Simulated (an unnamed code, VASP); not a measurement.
**One calculation of RbZn, two programs**

```
CELL_PARAMETERS angstrom
0.00000 3.13398 3.13398
3.13398 0.00000 3.13398
3.13398 3.13398 0.00000
ATOMIC_POSITIONS crystal
Rb 0.00000 0.00000 0.00000
Zn 0.75000 0.75000 0.75000
```

Alike in both runs: task relaxation of cell and atoms; functional PBE; k mesh 6 × 6 × 6; occupations gaussian, width 0.1 eV; no spin polarisation.

|  | VASP | unnamed code |
| --- | --- | --- |
| version | VASP 6.6.1 | unnamed code |
| potentials or method | VASP PAW PBE potentials, release 64 (Rb_sv, Zn) | scalar-relativistic, plane waves, PAW |
| plane-wave cutoff (eV) | 600 | 420 |
| valence electrons in the cell | 21 | 21 |

|  | VASP | unnamed code | unnamed code less VASP |
| --- | --- | --- | --- |
| gap on the k mesh at the Fermi level, each at its own relaxed structure (eV) | none | none | - |
| relaxed volume (Å³/atom) | 70.78 | 67.59 | -3.190 |
| relaxed cell length with the largest relative difference (Å) | 5.850 | 5.761 | -0.0892 |
| energy change over the relaxation (meV/atom) | -944 | -946 | -2.5 |

A gap of «none» marks a metal or a gap that the smearing closes.

Caveats: the volume moved by over 15 % (VASP).

How long it took:

|  | VASP | unnamed code |
| --- | --- | --- |
| wall time | not given | 39 s |
| run on | 1 core | 1 thread |
| processor | Intel Xeon Platinum 8559C (Emerald Rapids) | Intel Xeon Platinum 8488C (Sapphire Rapids) |
| launch command | `mpirun -np 1 vasp_std > vasp.out` | `dft run input.yaml --threads 1 --pin off --max-ram 2560MiB --backend cpu --events-out ev --progress --plain --runs-dir out` |

Each run was timed once on a shared host, so it is rough. The unnamed code's time covers its whole relaxation, of 11 steps. The unnamed code was a development build.
